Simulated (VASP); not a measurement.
A periodic (001) film of BAs (zinc blende) under biaxial in-plane strain, normal axis and ions relaxed with LDA. Gaps from mBJ in VASP (PAW), over mesh and path in the film cell's folded zone.

```tsv
strain (%)	gap (eV)
-1	1.599
+0	1.705
+1	1.499
```

Question: Take the slope on the side of compression and predict the gap at -2 %.

Answer: The slope is 0.106 eV per cent, which gives 1.705 + (0.106)(-2) = 1.49 eV. The run gave 1.45 eV, -0.04 eV from the line.

The compound is BAs in the zinc blende structure.
